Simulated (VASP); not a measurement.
A 63-atom supercell of GaAs (zinc blende) holds Sn on the Ga site with a neighbouring As vacancy in charge state -2. It is relaxed twice, once without spin polarisation (0 μB) and once with the total moment held at 2 μB. All values below come from PBE GGA, VASP's PBE PAW potentials (set 64) (plane waves; VASP 6.6.1). Numerical set-up: PREC = Normal, LREAL = Auto, ISYM = 0, NELECT = 254.0, EDIFF = 1E-5, 400 eV cut-off, 1×1×1 Γ-centred mesh, Gaussian smearing of 0.050 eV, potentials Ga As Sn.

The cell is charged, with a uniform compensating background. The supercell is sampled at Γ alone, which is coarse: total energies, pressure and levels can be off, energies of defects by several tenths of an eV.

Problem. Which spin state lies lower in this Γ-only set-up, and by how much?

Solution. The state with 0 μB lies lower, by 0.15 eV. This is within the possible error of the Γ-only sampling, so the order isn't settled. The moment of the 2 μB state is partly spread over the cell. The largest site moments, 0.06 to 0.08 μB, are on Sn and the three Ga atoms next to the vacancy, and part of the moment lies outside the atomic spheres.

The cell is a supercell with a defect, built from GaAs (zinc blende).
